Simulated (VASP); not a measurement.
Calculation: rev-vdW-DF2, VASP's PBE PAW potentials (set 64) (plane waves; VASP).

A VASP calculation is set up with these files.

INCAR:
```
NELM = 100   # most electronic steps
EDIFF = 1E-7   # SCF stop (eV)
LREAL = F
ALGO = Normal   # blocked Davidson
LCHARG = F
ZAB_VDW = -1.8867
AGGAC = 0.0
ISMEAR = 1
GGA = MK
LWAVE = F
SYSTEM = Pt3Ti
PARAM2 = 0.7114
SIGMA = 0.1
PREC = Accurate
LMAXMIX = 6   # l cut-off of mixed one-centre charges
ISIF = 2   # forces and stress, cell fixed
LASPH = T
PARAM1 = 0.1234568
ENCUT = 520
LUSE_VDW = T
```

**POSCAR**
```
Pt3Ti
1
    3.9668806738     0.0000000000     0.0000000000
    0.0000000000     3.9668806738     0.0000000000
    0.0000000000     0.0000000000     3.9668806738
Ti Pt
1 3
Direct
  0.0000000000   0.0000000000   0.0000000000
  0.0000000000   0.5000000000   0.5000000000
  0.5000000000   0.0000000000   0.5000000000
  0.5000000000   0.5000000000   0.0000000000
```

**KPOINTS**
```
K-points
0
Gamma
 8 8 8
```

POTCAR, in this order: Ti_sv Pt (PBE.64 set). Program: vasp_std.

Unless said otherwise, spin-orbit coupling is left out, though it shifts the bands of the heavy elements here.

Q: Predict the energy per atom (σ→0), pressure, band gap (on the k-mesh).

A: 
```yaml
energy per atom (σ→0): -5.214 eV/atom
band gap (on the k-mesh): none (metal, semimetal or under 0.01 eV)
pressure: -6.87 GPa
```

**OSZICAR**
```
...
DAV:  11    -0.208564723686E+02   -0.12865E-02   -0.25772E-03  2223   0.394E-01    0.429E-01
DAV:  12    -0.208548181409E+02    0.16542E-02   -0.14372E-02  2595   0.671E-01    0.109E-01
DAV:  13    -0.208547610828E+02    0.57058E-04   -0.21850E-04  2150   0.104E-01    0.661E-02
DAV:  14    -0.208547568634E+02    0.42194E-05   -0.29150E-05  2306   0.377E-02    0.575E-02
DAV:  15    -0.208547274376E+02    0.29426E-04   -0.16329E-04  2647   0.766E-02    0.960E-03
DAV:  16    -0.208547278263E+02   -0.38873E-06   -0.19259E-06  2062   0.986E-03    0.642E-03
DAV:  17    -0.208547277432E+02    0.83159E-07   -0.54265E-07  1718   0.562E-03
   1 F= -.20854728E+02 E0= -.20854814E+02  d E =0.257482E-03
```

The compound is Pt3Ti in the L1_2 structure. This cell is one point of a volume scan, at 1.03 of the reference volume.
